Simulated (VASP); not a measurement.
# ThP (F-43m) in VASP: a series of runs

ThP is run at these levels: PBE; tasks: single point, elastic constants.

Everything below comes from runs of VASP 6.6.1. Logs are shortened: lines on timing, memory, paths and dates and some standing lists are left out, and cuts for length are marked.

## Step 1: The cell of the first run

Symmetry: F-43m, No. 216, cubic system. The conventional cell has a = 6.438 Å, b = 6.438 Å, c = 6.438 Å, α = 90.00°, β = 90.00°, γ = 90.00°. Th (site symmetry -43m) has 4 P at 2.79 Å within 3.7 Å. P (site symmetry -43m) has 4 Th at 2.79 Å within 3.7 Å.

## Step 2: Single point, PBE

File POSCAR:

```
ThP
1.0
    0.0000000000      3.2189284185      3.2189284185
    3.2189284185      0.0000000000      3.2189284185
    3.2189284185      3.2189284185      0.0000000000
Th P
1 1
Direct
    0.0000000000      0.0000000000      0.0000000000
    0.2500000000      0.2500000000      0.2500000000
```

File INCAR.step1:

```
SYSTEM = ThP
PREC = Accurate
ENCUT = 520
EDIFF = 1E-6
ISMEAR = 0
SIGMA = 0.05
LREAL = .FALSE.
LASPH = .TRUE.
NELM = 100
ALGO = Normal
ISIF = 2
LWAVE = .FALSE.
LCHARG = .TRUE.
LMAXMIX = 6
GGA = PE
NBANDS = 16
```

File KPOINTS.step1:

```
regular mesh
0
G
  10 10 10
  0 0 0
```

File INCAR.step2:

```
SYSTEM = ThP
PREC = Accurate
ENCUT = 520
EDIFF = 1E-6
ISMEAR = -5
SIGMA = 0.05
LREAL = .FALSE.
LASPH = .TRUE.
NELM = 100
ALGO = Normal
ISIF = 2
LWAVE = .FALSE.
LCHARG = .FALSE.
LMAXMIX = 6
GGA = PE
LORBIT = 10
NBANDS = 16
NEDOS = 1001
ICHARG = 11
```

File KPOINTS.step2:

```
regular mesh
0
G
  15 15 15
  0 0 0
```

Potentials or basis: VASP PAW PBE potentials, release 64 (Th, P).

Command:

```console
> cat potpaw_PBE.64/Th/POTCAR potpaw_PBE.64/P/POTCAR > POTCAR
> cp INCAR.step1 INCAR
> cp KPOINTS.step1 KPOINTS
> mpirun -np 1 vasp_std > vasp.out
> cp INCAR.step2 INCAR
> cp KPOINTS.step2 KPOINTS
> mpirun -np 1 vasp_std > vasp.out
```

OUTCAR:

```text
SYSTEM = ThP
   PREC = Accurate
   ENCUT = 520
   EDIFF = 1E-6
   ISMEAR = -5
   LREAL = .FALSE.
   LASPH = .TRUE.
   NELM = 100
   ISIF = 2
   GGA = PE
   LORBIT = 10
   ICHARG = 11

 ion  position               nearest neighbor table
   1  0.000  0.000  0.000-   2 2.79   2 2.79   2 2.79   2 2.79
   2  0.250  0.250  0.250-   1 2.79   1 2.79   1 2.79   1 2.79

  LATTYP: Found a face centered cubic cell.
 ALAT       =     6.4378568370

  Lattice vectors:

 A1 = (   0.0000000000,   3.2189284185,   3.2189284185)
 A2 = (   3.2189284185,   0.0000000000,   3.2189284185)
 A3 = (   3.2189284185,   3.2189284185,   0.0000000000)

Analysis of symmetry for initial positions (statically):
=====================================================================
 Subroutine PRICEL returns:
 Original cell was already a primitive cell.

 Routine SETGRP: Setting up the symmetry group for a
 face centered cubic supercell.

 Subroutine GETGRP returns: Found 24 space group operations
 (whereof 24 operations were pure point group operations)
 out of a pool of 48 trial point group operations.

The static configuration has the point symmetry T_d .

Analysis of symmetry for dynamics (positions and initial velocities):
=====================================================================
 Subroutine PRICEL returns:
 Original cell was already a primitive cell.

 Routine SETGRP: Setting up the symmetry group for a
 face centered cubic supercell.

 Subroutine GETGRP returns: Found 24 space group operations
 (whereof 24 operations were pure point group operations)
 out of a pool of 48 trial point group operations.

The dynamic configuration has the point symmetry T_d .

 Subroutine INISYM returns: Found 24 space group operations
 (whereof 24 operations are pure point group operations),
 and found     1 'primitive' translations

----------------------------------------------------------------------------------------

                                     Primitive cell

  volume of cell :      66.7059

  direct lattice vectors                    reciprocal lattice vectors
     0.000000000  3.218928418  3.218928418    -0.155331196  0.155331196  0.155331196
     3.218928418  0.000000000  3.218928418     0.155331196 -0.155331196  0.155331196
     3.218928418  3.218928418  0.000000000     0.155331196  0.155331196 -0.155331196

  length of vectors
     4.552252226  4.552252226  4.552252226     0.269041523  0.269041523  0.269041523

  position of ions in fractional coordinates (direct lattice)
     0.000000000  0.000000000  0.000000000
     0.250000000  0.250000000  0.250000000

  ion indices of the primitive-cell ions
   primitive index   ion index
                 1           1
                 2           2

----------------------------------------------------------------------------------------

 KPOINTS: regular mesh

Automatic generation of k-mesh.
 Grid dimensions read from file:
 generate k-points for:   15   15   15

 Generating k-lattice:

  Cartesian coordinates                     Fractional coordinates (reciprocal lattice)
    -0.010355413  0.010355413  0.010355413     0.066666667  0.000000000  0.000000000
     0.010355413 -0.010355413  0.010355413     0.000000000  0.066666667  0.000000000
     0.010355413  0.010355413 -0.010355413     0.000000000  0.000000000  0.066666667

  Length of vectors
     0.017936102  0.017936102  0.017936102

  Shift w.r.t. Gamma in fractional coordinates (k-lattice)
     0.000000000  0.000000000  0.000000000

 TETIRR: Found    484 inequivalent tetrahedra from    20250

 Subroutine IBZKPT returns following result:
 ===========================================

 Found    120 irreducible k-points:

 Following reciprocal coordinates:
            Coordinates               Weight
  0.000000  0.000000  0.000000      1.000000
  0.066667  0.000000  0.000000      8.000000
  0.133333  0.000000  0.000000      8.000000
  0.200000  0.000000  0.000000      8.000000
  0.266667  0.000000  0.000000      8.000000
  0.333333  0.000000  0.000000      8.000000
[... 16 lines left out ...]
  0.133333  0.133333  0.000000      6.000000
  0.200000  0.133333  0.000000     24.000000
 [... further k-points ...]
   k-points           NKPTS =    120   k-points in BZ     NKDIM =    120   number of bands    NBANDS=     16
   number of dos      NEDOS =   1001   number of ions     NIONS =      2
   total plane-waves  NPLWV =  46656
   dimension x,y,z NGX =    36 NGY =   36 NGZ =   36
   dimension x,y,z NGXF=    72 NGYF=   72 NGZF=   72
   ions per type =               1   1
   NGX,Y,Z   is equivalent  to a cutoff of  13.15, 13.15, 13.15 a.u.
   NGXF,Y,Z  is equivalent  to a cutoff of  26.29, 26.29, 26.29 a.u.
 SYSTEM =  ThP
   PREC   = accura    normal or accurate (medium, high low for compatibility)
   ISTART =      0    job   : 0-new  1-cont  2-samecut
   ICHARG =     11    charge: 1-file 2-atom 10-const
   ISPIN  =      1    spin polarized calculation?
   LNONCOLLINEAR =      F non collinear calculations
   LSORBIT =      F    spin-orbit coupling
   LASPH  =      T    aspherical Exc in radial PAW
   ENCUT  =  520.0 eV  38.22 Ry    6.18 a.u.   8.46  8.46  8.46*2*pi/ulx,y,z
   NELM   =    100;   NELMIN=  2; NELMDL=  0     # of ELM steps
   EDIFF  = 0.1E-05   stopping-criterion for ELM
   LREAL  =      F    real-space projection
   EDIFFG = 0.1E-04   stopping-criterion for IOM
   NSW    =      0    number of steps for IOM
   IBRION =     -1    ionic relax: 0-MD 1-quasi-New 2-CG
   NFREE  =      0    steps in history (QN), initial steepest desc. (CG)
   ISIF   =      2    stress and relaxation
   ISYM   =      2    0-nonsym 1-usesym 2-fastsym
   POTIM  = 0.5000    time-step for ionic-motion
   TEBEG  =    0.0;   TEEND  =   0.0 temperature during run
   PSTRESS=    0.0 pullay stress
   NELECT =      17.0000    total number of electrons
   NUPDOWN=      -1.0000    fix difference up-down
   EMIN   =  10.00;   EMAX   =-10.00  energy-range for DOS
   EFERMI =   0.00;   METHOD = LEGACY
   ISMEAR =    -5;   SIGMA  =   0.05  broadening in eV -4-tet -1-fermi 0-gaus
   EFERMI_NEDOS =   21; number of points for ismear=-14 and -15
   IALGO  =     38    algorithm
   IMIX   =      4    mixing-type and parameters
     AMIX     =   0.40;   BMIX     =  1.00
     AMIX_MAG =   1.60;   BMIX_MAG =  1.00
  volume/ion in A,a.u.               =      33.35       225.08
  Fermi-wavevector in a.u.,A,eV,Ry     =   1.037934  1.961411 14.657657  1.077307
  Thomas-Fermi vector in A             =   2.172395
   LORBIT       =     10    0 simple, 1 ext, 2 COOP (PROOUT), +10 PAW based schemes
   GGA     = PE    functional components
   LHFCALC =     F    Hartree Fock is set to
   AEXX    =    0.0000 exact exchange contribution
   IVDW    =     0    specifies the selected vdW correction
   LEPSILON=     F    determine dielectric tensor
   LRPA    =     F    only Hartree local field effects (RPA)
 non-spin polarized calculation
 Fermi weights with tetrahedron method with Bloechl corrections
  energy-cutoff  :      520.00
  volume of cell :       66.71
 maximum number of plane-waves:      1820
 NGX is ok and might be reduce to    36

 number of electron      16.9999999 magnetization

 Free energy of the ion-electron system (eV)
  ---------------------------------------------------
  ext. energy  EPLUGINS =         0.00000000
  ---------------------------------------------------
  free energy    TOTEN  =       -14.33431881 eV

  energy without entropy =      -14.33431881  energy(sigma->0) =      -14.33431881

 E-fermi :   5.0789     XC(G=0):  -9.1189

 val. band max:        5.0507843161   @ k =   0.4667   0.2667   0.0667
 cond. band min:       5.0598869036   @ k =   0.1333   0.1333   0.0000
 fundamental gap:      0.0091025874
 Fermi energy:         5.0788695050

 k-point     1 :       0.0000    0.0000    0.0000
  band No.  band energies     occupation
      1     -35.2293      2.00000
      2     -13.0380      2.00000
      3     -13.0380      2.00000
      4     -13.0380      2.00000
      5      -5.5534      2.00000
      6       1.6886      2.00000
[... 8 lines left out ...]
     15       6.9784      0.00000
     16       6.9784      0.00000

 k-point     2 :       0.0667    0.0000    0.0000
  band No.  band energies     occupation
      1     -35.2288      2.00000
      2     -13.0587      2.00000
      3     -13.0404      2.00000
      4     -13.0404      2.00000
      5      -5.5115      2.00000
      6       1.6451      2.00000
[... 8 lines left out ...]
     15       6.9797      0.00000
     16       7.0008      0.00000

 k-point     3 :       0.1333    0.0000    0.0000
  band No.  band energies     occupation
      1     -35.2275      2.00000
      2     -13.1160      2.00000
      3     -13.0470      2.00000
      4     -13.0470      2.00000
      5      -5.3953      2.00000
      6       1.5561      2.00000
[... 8 lines left out ...]
     15       6.9815      0.00000
     16       7.0640      0.00000

 k-point     4 :       0.2000    0.0000    0.0000
  band No.  band energies     occupation
      1     -35.2256      2.00000
      2     -13.1978      2.00000
      3     -13.0568      2.00000
      4     -13.0568      2.00000
      5      -5.2306      2.00000
      6       1.4988      2.00000
[... 8 lines left out ...]
     15       6.9850      0.00000
     16       7.1472      0.00000
[... 324 lines left out ...]
 k-point    22 :      -0.0667    0.0667    0.0000
  band No.  band energies     occupation
      1     -35.2281      2.00000
      2     -13.0882      2.00000
      3     -13.0500      2.00000
      4     -13.0417      2.00000
      5      -5.4448      2.00000
      6       1.5723      2.00000
[... 8 lines left out ...]
     15       6.9829      0.00000
     16       7.0077      0.00000

 k-point    23 :       0.1333    0.1333    0.0000
  band No.  band energies     occupation
      1     -35.2269      2.00000
      2     -13.1207      2.00000
      3     -13.0605      2.00000
      4     -13.0605      2.00000
      5      -5.3414      2.00000
      6       1.3930      2.00000
[... 8 lines left out ...]
     15       6.9873      0.00000
     16       6.9873      0.00000

 k-point    24 :       0.2000    0.1333    0.0000
  band No.  band energies     occupation
      1     -35.2255      2.00000
      2     -13.1753      2.00000
      3     -13.0721      2.00000
      4     -13.0701      2.00000
      5      -5.2162      2.00000
      6       1.3006      2.00000
[... 8 lines left out ...]
     15       6.9923      0.00000
     16       7.0158      0.00000

 [... further k-points ...]
[... 5 lines left out ...]
  --------------------------------------------------------------------------------------
  -------------------------------------------------------------------------------------
  Total        0.0452812      0.0452812      0.0452812      0.0000000     -0.0000000      0.0000000
  in kB        1.0875887      1.0875887      1.0875887      0.0000000     -0.0000000      0.0000000
  external PRESSURE =       1.0875887 kB  Pullay stress =       0.0000000 kB

 VOLUME and BASIS-vectors are now :
 -----------------------------------------------------------------------------
  energy-cutoff  :      520.00
  volume of cell :       66.71
      direct lattice vectors                 reciprocal lattice vectors
     0.000000000  3.218928418  3.218928418    -0.155331196  0.155331196  0.155331196
     3.218928418  0.000000000  3.218928418     0.155331196 -0.155331196  0.155331196
     3.218928418  3.218928418  0.000000000     0.155331196  0.155331196 -0.155331196

 POSITION                                       TOTAL-FORCE (eV/Angst)
 -----------------------------------------------------------------------------------
      0.00000      0.00000      0.00000         0.000000     -0.000000     -0.000000
      1.60946      1.60946      1.60946        -0.000000      0.000000      0.000000
 -----------------------------------------------------------------------------------
    total drift:                                0.000000      0.000000      0.000000

  FREE ENERGIE OF THE ION-ELECTRON SYSTEM (eV)
  ---------------------------------------------------
  free  energy   TOTEN  =       -14.3343188109 eV

  energy  without entropy=      -14.3343188109  energy(sigma->0) =      -14.33431881

 total charge

# of ion       s       p       d       f       tot
--------------------------------------------------
    1        2.126   5.800   1.057   0.313   9.297
    2        1.042   1.553   0.000   0.000   2.594
--------------------------------------------------
tot          3.168   7.353   1.057   0.313  11.891
```

Wall time 1.8 min (1 thread of Intel Xeon Platinum 8259CL at 2.50GHz (Skylake/Cascade Lake), shared host); peak memory 0.31 GiB.

Results:

```yaml
Valence_electrons_inside_the_program's_atomic_spheres: Th 9.30; P 2.59
```

Levels at points of the mesh, in eV from the Fermi level:
```tsv
k point	band 5	band 6	band 7	band 8	band 9	band 10	band 11	band 12	band 13	band 14
(0.00, 0.00, 0.00)	-10.63	-3.39	-3.39	-3.39	-0.51	1.36	1.36	1.38	1.38	1.38
```

Caveat: spin-orbit coupling is left out, which moves the levels of the heavy elements; tetrahedron occupations give inexact forces and stress in metals.

## Step 3: Elastic constants, PBE

File INCAR:

```
PREC = Accurate ; ENCUT = 600
EDIFF = 1E-8 ; ISMEAR = 0
SIGMA = 0.05 ; LREAL = False
LASPH = True ; NELM = 100
ALGO = Normal ; ISIF = 3
LWAVE = False ; LCHARG = True
GGA = PE ; NBANDS = 16
IBRION = 6 ; NFREE = 2
POTIM = 0.015 ; NSW = 1
```

File KPOINTS:

```
Automatic mesh
0
Gamma
  10 10 10
```

POSCAR is that of step 2.

Potentials or basis: VASP PAW PBE potentials, release 64 (Th, P).

Command:

```console
> cat potpaw_PBE.64/Th/POTCAR potpaw_PBE.64/P/POTCAR > POTCAR
> mpirun -np 1 vasp_std > vasp.out
```

Run time: 39 min. Hardware: 1 thread of Intel Xeon Platinum 8259CL at 2.50GHz (Skylake/Cascade Lake), shared host; peak memory 0.73 GiB.

Results (log left out):

```yaml
Elastic_constants_C11_C12_C44: 77, 64, 10 GPa
Voigt_bulk_modulus: 68 GPa
Highest_phonon_frequency_at_Γ: 269 cm⁻¹
```

Phonon frequencies in cm⁻¹ (negative: imaginary):
```csv
q point,frequencies
"(0.000, 0.000, 0.000)",0 0 0 269 269 269
```

Elastic tensor in Voigt notation (GPa, in the Cartesian axes of the cell as first typed):
```
77 64 64  0  0  0
64 77 64  0  0  0
64 64 77  0  0  0
 0  0  0 10  0  0
 0  0  0  0 10  0
 0  0  0  0  0 10
```

Clamped-ion elastic tensor (GPa):
```
77 64 64  0  0  0
64 77 64  0  0  0
64 64 77  0  0  0
 0  0  0 48  0  0
 0  0  0  0 48  0
 0  0  0  0  0 48
```

Caveat: spin-orbit coupling is left out, which moves the levels of the heavy elements.
